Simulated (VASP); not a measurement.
All values below come from PBE GGA, VASP's PBE PAW potentials (set 64) (plane waves; VASP).

Input for VASP

### INCAR
```
SYSTEM  =  C31NSi31
PREC  =  Normal; ENCUT  =  400; LREAL  =  Auto
LASPH  =  .TRUE.; ISYM  =  0
EDIFF  =  1E-6; NELM  =  100; NELMIN  =  4
ALGO  =  Fast
ISMEAR  =  0; SIGMA  =  0.05
GGA  =  PE
ISPIN  =  2; MAGMOM  =  63*0.0476; NUPDOWN  =  3
LWAVE  =  .TRUE.; LCHARG  =  .FALSE.; LORBIT  =  11
LHYPERFINE  =  .TRUE.
```

KPOINTS:
```
Regular mesh
0
Gamma
  1 1 1
```

POSCAR:
```
C31NSi31
1.0
  8.7583314357   0.0000000000   0.0000000000
  0.0000000000   8.7583314357   0.0000000000
  0.0000000000   0.0000000000   8.7583314357
Si C N
31 31 1
Cartesian
  4.3603576705   8.7545661432   8.7529518960
  6.5641773689   2.1953834046   8.7567156208
  6.5638303410   8.7578490224   2.1933455476
  8.7518033013   8.7544946857   8.7538219732
  2.1855676763   2.1717022208   8.7533831273
  4.3850899137   4.3744840035   8.7569819362
  6.5702154318   6.5640867920   0.0073143777
  2.1847915121   8.7541658182   2.1716153145
  6.5597887809   4.3712902560   2.2190891713
  4.3845530498   8.7572920679   4.3745984477
  6.5597556482   2.2204832367   4.3689892505
  6.5698261957   0.0092149111   6.5628055120
  8.7529224365   4.3805007836   0.0076079439
  2.1854582217   6.5616289081   8.7539967903
  0.0004814131   2.1904303860   2.1889724856
  2.1895065222   4.3741918150   2.1939715397
  4.3796055665   6.5698418276   2.1889924756
  8.7517307831   0.0088912540   4.3795947412
  2.1882717061   2.1947081662   4.3746660086
  4.4087445956   4.3711097039   4.3696048920
  6.5712585595   6.5724864023   4.3810531689
  2.1849413584   8.7539585506   6.5608360681
  4.3795548023   2.1907354860   6.5682646921
  6.5712974089   4.3818472483   6.5710065018
  8.7561112626   6.5661850867   2.1889569728
  0.0038008916   4.3813090112   4.3806704509
  2.1972776583   6.5635922729   4.3796649497
  8.7556584578   2.1901636677   6.5659503713
  2.1976201012   4.3806823604   6.5631235367
  4.3792026798   6.5663350083   6.5659900028
  8.7579065226   6.5687461796   6.5674762662
  5.5960407825   0.9626294273   0.9615378869
  7.6431894372   3.2856122418   1.1154312958
  7.6428839860   1.1166721955   3.2834751844
  1.0867263454   1.0887266896   1.0879409604
  3.1536795694   3.4062968482   0.9621448857
  5.4746098322   5.4550913546   1.1150910040
  7.6698083423   7.6533329645   1.0965361285
  3.1515145336   0.9618225336   3.4081283415
  7.6678671834   5.4785335305   3.2911943056
  5.4743259169   1.1166321892   5.4531362936
  7.6678129702   3.2918556087   5.4772343065
  7.6694488356   1.0978140137   7.6530573739
  1.0847267964   5.4794646804   1.0971614629
  3.2776318507   7.6559754240   1.0881337470
  1.0957346045   3.2873908557   3.2867036227
  3.3053384092   5.4547940775   3.2836370856
  5.4775522006   7.6641603448   3.2866433233
  1.0833661003   1.0973428689   5.4796074491
  3.3051273220   3.2853763177   5.4534467449
  5.4813910947   5.4788049372   5.4774063245
  7.6630459023   7.6686674058   5.4736346603
  3.2777557312   1.0886389022   7.6539149985
  5.4776259037   3.2878806137   7.6628125848
  7.6636559534   5.4745539637   7.6670317095
  1.0867257717   7.6565690751   3.2891445232
  1.0990748246   5.4742034666   5.4731977387
  3.2867816594   7.6527163000   5.4795844996
  1.0876898126   3.2896345002   7.6561213010
  3.2873089469   5.4798696043   7.6531760195
  5.4788392672   7.6570851387   7.6557002968
  1.0926219689   7.6612705386   7.6608876629
  5.6139456751   3.4260513436   3.4240435802
```

POTCAR, in this order: Si C N (PBE.64 set). Program: vasp_gam. Read from the step before: WAVECAR.

Output of the run:

### OSZICAR
```
       N       E                     dE             d eps       ncg     rms          rms(c)
DAV:   1    -0.467601057657E+03   -0.46760E+03   -0.16084E-05   840   0.118E-02    0.362E-03
RMM:   2    -0.467601057417E+03    0.23926E-06   -0.37159E-06   494   0.481E-03    0.213E-03
RMM:   3    -0.467601057373E+03    0.43899E-07   -0.11639E-06   488   0.221E-03    0.111E-03
RMM:   4    -0.467601057396E+03   -0.22901E-07   -0.35138E-07   442   0.114E-03
   1 F= -.46760106E+03 E0= -.46760106E+03  d E =-.199388E-14  mag=     3.0000
```

OUTCAR:
```
------------------------ aborting loop because EDIFF is reached ----------------------------------------
  FORCE on cell =-STRESS in cart. coord.  units (eV):
  Direction    XX          YY          ZZ          XY          YZ          ZX
  --------------------------------------------------------------------------------------
  Total       -2.8155995     -2.8158853     -2.8098656      1.1272248      1.0978752      1.0788833
  in kB       -6.7145565     -6.7152381     -6.7008825      2.6881715      2.6181797      2.5728883
  external PRESSURE =      -6.7102257 kB  Pullay stress =       0.0000000 kB
  volume of cell :      671.84
      direct lattice vectors                 reciprocal lattice vectors
     8.758331436  0.000000000  0.000000000     0.114176999  0.000000000  0.000000000
     0.000000000  8.758331436  0.000000000     0.000000000  0.114176999  0.000000000
     0.000000000  0.000000000  8.758331436     0.000000000  0.000000000  0.114176999
 POSITION                                       TOTAL-FORCE (eV/Angst)
 -----------------------------------------------------------------------------------
      4.36036      8.75457      8.75295        -0.006385     -0.007770     -0.001275
      6.56418      2.19538      8.75672        -0.005480     -0.001504      0.012601
      6.56383      8.75785      2.19335         0.003459      0.001904      0.015367
      8.75180      8.75449      8.75382        -0.012476     -0.005377     -0.006643
      2.18557      2.17170      8.75338        -0.002437     -0.009882     -0.003730
      4.38509      4.37448      8.75698         0.006996      0.004762      0.004987
      6.57022      6.56409      0.00731        -0.006814      0.000973      0.001710
      2.18479      8.75417      2.17162        -0.001701     -0.005776     -0.009593
      6.55979      4.37129      2.21909        -0.005360     -0.001583     -0.001996
      4.38455      8.75729      4.37460         0.006587      0.004038     -0.006676
      6.55976      2.22048      4.36899        -0.006687     -0.003950     -0.001216
      6.56983      0.00921      6.56281        -0.005772     -0.000381      0.003829
      8.75292      4.38050      0.00761         0.000931      0.002833      0.003314
      2.18546      6.56163      8.75400        -0.000988     -0.001806     -0.003390
      0.00048      2.19043      2.18897        -0.000765     -0.001577      0.004094
      2.18951      4.37419      2.19397         0.005473      0.000529      0.006573
      4.37961      6.56984      2.18899        -0.000679      0.002853      0.005071
      8.75173      0.00889      4.37959         0.004546      0.003627     -0.004043
      2.18827      2.19471      4.37467         0.007910      0.005213     -0.003771
      4.40874      4.37111      4.36960         0.000917     -0.000173     -0.003803
      6.57126      6.57249      4.38105        -0.000484     -0.005658     -0.003265
      2.18494      8.75396      6.56084         0.001633      0.001011     -0.003496
      4.37955      2.19074      6.56826        -0.002194     -0.008713      0.004684
      6.57130      4.38185      6.57101         0.000886      0.004515     -0.004025
      8.75611      6.56619      2.18896        -0.009728     -0.000935      0.006530
      0.00380      4.38131      4.38067        -0.012917      0.007933      0.000567
      2.19728      6.56359      4.37966         0.008626      0.002763     -0.004125
      8.75566      2.19016      6.56595        -0.004202     -0.002683     -0.001916
      2.19762      4.38068      6.56312         0.007523     -0.000532      0.000947
      4.37920      6.56634      6.56599         0.006170     -0.002047     -0.002365
      8.75791      6.56875      6.56748        -0.002989     -0.000516      0.003010
      5.59604      0.96263      0.96154         0.003489      0.007482     -0.006853
      7.64319      3.28561      1.11543         0.003322     -0.006660      0.000901
      7.64288      1.11667      3.28348         0.004402      0.000782     -0.005365
      1.08673      1.08873      1.08794         0.000447      0.003862      0.002173
      3.15368      3.40630      0.96214        -0.012627      0.002418      0.000433
      5.47461      5.45509      1.11509        -0.002455     -0.006666      0.001422
      7.66981      7.65333      1.09654         0.007594      0.000231      0.009665
      3.15151      0.96182      3.40813        -0.002454      0.001037     -0.011189
      7.66787      5.47853      3.29119         0.008935      0.000876      0.000635
      5.47433      1.11663      5.45314        -0.000438      0.003963      0.000309
      7.66781      3.29186      5.47723         0.005453      0.001042      0.004150
      7.66945      1.09781      7.65306         0.010254      0.007252     -0.003850
      1.08473      5.47946      1.09716        -0.002458      0.008149      0.000760
      3.27763      7.65598      1.08813         0.001619     -0.003259     -0.002103
      1.09573      3.28739      3.28670         0.000998      0.000381      0.001376
      3.30534      5.45479      3.28364         0.003314     -0.004337      0.000716
      5.47755      7.66416      3.28664        -0.005801      0.006079      0.005134
      1.08337      1.09734      5.47961         0.003836      0.008630      0.002882
      3.30513      3.28538      5.45345         0.003858     -0.001757     -0.000602
      5.48139      5.47880      5.47741        -0.006652     -0.001021      0.007921
      7.66305      7.66867      5.47363         0.004613      0.006119     -0.001401
      3.27776      1.08864      7.65391        -0.000125      0.005481     -0.000784
      5.47763      3.28788      7.66281        -0.003005      0.001815      0.006526
      7.66366      5.47455      7.66703         0.001406     -0.003890      0.007319
      1.08673      7.65657      3.28914        -0.001047     -0.000860     -0.008687
      1.09907      5.47420      5.47320         0.008565     -0.000417      0.003080
      3.28678      7.65272      5.47958         0.005309      0.002214      0.002692
      1.08769      3.28963      7.65612        -0.006016     -0.006258     -0.006480
      3.28731      5.47987      7.65318         0.002126      0.004891     -0.004925
      5.47884      7.65709      7.65570        -0.007350     -0.006332     -0.005265
      1.09262      7.66127      7.66089         0.001784      0.000390     -0.002033
      5.61395      3.42605      3.42404        -0.004497     -0.013725     -0.006509
 -----------------------------------------------------------------------------------
    total drift:                                0.004126      0.032160      0.008775
  FREE ENERGIE OF THE ION-ELECTRON SYSTEM (eV)
  ---------------------------------------------------
  free  energy   TOTEN  =      -467.6010573963 eV

  energy  without entropy=     -467.6010573963  energy(sigma->0) =     -467.60105740

 total charge

# of ion       s       p       d       tot
------------------------------------------
    1        0.701   0.976   0.000   1.676
    2        0.700   0.977   0.000   1.677
    3        0.700   0.977   0.000   1.677
    4        0.699   0.964   0.000   1.663
    5        0.701   0.975   0.000   1.676
    6        0.700   0.977   0.000   1.677
    7        0.699   0.958   0.000   1.657
    8        0.701   0.975   0.000   1.676
    9        0.692   0.944   0.000   1.637
   10        0.700   0.977   0.000   1.677
   11        0.692   0.944   0.000   1.636
   12        0.699   0.958   0.000   1.657
   13        0.699   0.958   0.000   1.657
   14        0.699   0.964   0.000   1.663
   15        0.699   0.964   0.000   1.663
   16        0.700   0.977   0.000   1.677
   17        0.699   0.965   0.000   1.663
   18        0.699   0.958   0.000   1.657
   19        0.700   0.977   0.000   1.677
   20        0.692   0.944   0.000   1.636
   21        0.699   0.967   0.000   1.666
...
```
(Selected blocks of OUTCAR.)

At this cut-off the stress carries a Pulay error, which pulls relaxed volumes low.  The supercell is sampled at Γ alone, which is coarse: total energies, pressure and levels can be off, energies of defects by several tenths of an eV.

The cell is a supercell with a defect, built from SiC (zinc blende): N_C-vac_Si, nitrogen on a carbon site beside a silicon vacancy, in the neutral charge state. NUPDOWN holds it in a high-spin state with a moment of 3 μB, which needn't be the ground state: a low-spin state has to be run for comparison.
